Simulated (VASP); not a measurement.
OSZICAR of a VASP run on NaBi (space group P4/mmm):

### OSZICAR
```
       N       E                     dE             d eps       ncg     rms          rms(c)
DAV:   1     0.171951427928E+03    0.17195E+03   -0.10789E+04  2520   0.146E+03
DAV:   2     0.407451641067E+01   -0.16788E+03   -0.16640E+03  2611   0.381E+02
DAV:   3    -0.615574880708E+01   -0.10230E+02   -0.10178E+02  3220   0.115E+02
DAV:   4    -0.636726684304E+01   -0.21152E+00   -0.21151E+00  2951   0.186E+01
DAV:   5    -0.637674429679E+01   -0.94775E-02   -0.94773E-02  3726   0.316E+00    0.945E-01
DAV:   6    -0.634901750123E+01    0.27727E-01   -0.23803E-02  3241   0.240E+00    0.537E-01
DAV:   7    -0.633575392495E+01    0.13264E-01   -0.31565E-02  3143   0.231E+00    0.147E-01
DAV:   8    -0.633565027161E+01    0.10365E-03   -0.26717E-03  2905   0.745E-01    0.315E-02
DAV:   9    -0.633563593739E+01    0.14334E-04   -0.14749E-04  3290   0.180E-01    0.838E-03
DAV:  10    -0.633563618594E+01   -0.24855E-06   -0.91862E-06  3360   0.326E-02
   1 F= -.63356362E+01 E0= -.63357294E+01  d E =-.633564E+01
       N       E                     dE             d eps       ncg     rms          rms(c)
DAV:   1    -0.638103882120E+01   -0.45403E-01   -0.11672E+00  2912   0.186E+01    0.114E+00
DAV:   2    -0.634464989589E+01    0.36389E-01   -0.68874E-02  2968   0.432E+00    0.486E-01
DAV:   3    -0.633773891775E+01    0.69110E-02   -0.25680E-02  3171   0.246E+00    0.883E-02
DAV:   4    -0.633755127392E+01    0.18764E-03   -0.81847E-04  2660   0.301E-01    0.306E-02
DAV:   5    -0.633754468197E+01    0.65920E-05   -0.62392E-05  3367   0.103E-01    0.128E-02
DAV:   6    -0.633754311146E+01    0.15705E-05   -0.67524E-06  2947   0.364E-02    0.107E-03
DAV:   7    -0.633754318980E+01   -0.78332E-07   -0.28224E-07  1540   0.744E-03
   2 F= -.63375432E+01 E0= -.63376610E+01  d E =-.190700E-02
       N       E                     dE             d eps       ncg     rms          rms(c)
DAV:   1    -0.634327663859E+01   -0.57335E-02   -0.15022E-01  2933   0.675E+00    0.405E-01
DAV:   2    -0.633863933860E+01    0.46373E-02   -0.87339E-03  2968   0.155E+00    0.174E-01
DAV:   3    -0.633774960183E+01    0.88974E-03   -0.33214E-03  3178   0.885E-01    0.314E-02
DAV:   4    -0.633772797881E+01    0.21623E-04   -0.10936E-04  2618   0.112E-01    0.107E-02
DAV:   5    -0.633772750172E+01    0.47709E-06   -0.89223E-06  3395   0.404E-02
   3 F= -.63377275E+01 E0= -.63378546E+01  d E =-.209132E-02
       N       E                     dE             d eps       ncg     rms          rms(c)
DAV:   1    -0.633837442305E+01   -0.64644E-03   -0.17707E-02  2926   0.233E+00    0.138E-01
DAV:   2    -0.633783437947E+01    0.54004E-03   -0.10139E-03  2968   0.528E-01    0.593E-02
DAV:   3    -0.633773056702E+01    0.10381E-03   -0.38901E-04  3171   0.303E-01    0.107E-02
DAV:   4    -0.633772899476E+01    0.15723E-05   -0.12932E-05  2639   0.389E-02    0.368E-03
DAV:   5    -0.633772911607E+01   -0.12131E-06   -0.97438E-07  1673   0.142E-02
   4 F= -.63377291E+01 E0= -.63378590E+01  d E =-.209293E-02
       N       E                     dE             d eps       ncg     rms          rms(c)
DAV:   1    -0.633779290315E+01   -0.63908E-04   -0.16398E-03  2926   0.708E-01    0.424E-02
DAV:   2    -0.633774277475E+01    0.50128E-04   -0.95468E-05  2933   0.162E-01    0.182E-02
DAV:   3    -0.633773281918E+01    0.99556E-05   -0.37019E-05  3164   0.932E-02    0.330E-03
DAV:   4    -0.633773209106E+01    0.72812E-06   -0.11452E-06  1694   0.120E-02
   5 F= -.63377321E+01 E0= -.63378611E+01  d E =-.209591E-02
       N       E                     dE             d eps       ncg     rms          rms(c)
DAV:   1    -0.633780830829E+01   -0.75489E-04   -0.20846E-03  2940   0.801E-01    0.474E-02
DAV:   2    -0.633774508757E+01    0.63221E-04   -0.12038E-04  2954   0.182E-01    0.204E-02
DAV:   3    -0.633773259687E+01    0.12491E-04   -0.46738E-05  3178   0.105E-01    0.373E-03
DAV:   4    -0.633773173592E+01    0.86095E-06   -0.14544E-06  1890   0.136E-02
   6 F= -.63377317E+01 E0= -.63378597E+01  d E =-.209555E-02
       N       E                     dE             d eps       ncg     rms          rms(c)
DAV:   1    -0.633973177912E+01   -0.19992E-02   -0.64925E-02  2703   0.264E+00    0.209E-01
DAV:   2    -0.633853043613E+01    0.12013E-02   -0.22482E-03  3223   0.554E-01    0.127E-01
DAV:   3    -0.633799831207E+01    0.53212E-03   -0.14586E-03  3336   0.331E-01    0.209E-02
DAV:   4    -0.633800456861E+01   -0.62565E-05   -0.17056E-04  2625   0.111E-01    0.995E-03
DAV:   5    -0.633800366246E+01    0.90615E-06   -0.46572E-06  3888   0.246E-02
   7 F= -.63380037E+01 E0= -.63381814E+01  d E =-.271927E-03
       N       E                     dE             d eps       ncg     rms          rms(c)
DAV:   1    -0.633940609824E+01   -0.14015E-02   -0.49146E-02  2710   0.229E+00    0.181E-01
DAV:   2    -0.633851767308E+01    0.88843E-03   -0.16861E-03  3269   0.470E-01    0.111E-01
DAV:   3    -0.633810575843E+01    0.41191E-03   -0.11361E-03  3350   0.283E-01    0.165E-02
DAV:   4    -0.633811158422E+01   -0.58258E-05   -0.13137E-04  2646   0.986E-02    0.845E-03
DAV:   5    -0.633811102137E+01    0.56285E-06   -0.34945E-06  3497   0.205E-02
   8 F= -.63381110E+01 E0= -.63383204E+01  d E =-.379285E-03
```

### Question
Which electronic solver shows in the log?

### Answer
It is blocked Davidson (ALGO = Normal, or the opening steps of other solvers). The INCAR had ALGO = Normal.

### Question
Can the final energy be trusted as converged?

### Answer
Self-consistency was reached. It stopped with EDIFF = 1E-6, NELM = 100, NSW = 60 and EDIFFG = -0.01 after 8 ionic steps (PBEsol GGA, plane waves, VASP's PBE PAW potentials (set 64)).

The structure comes from a computed database's NaBi entry (P4/mmm); how it stands against other phases isn't given here. This run relaxes it. Symmetry was kept, so distortions that lower it aren't found.
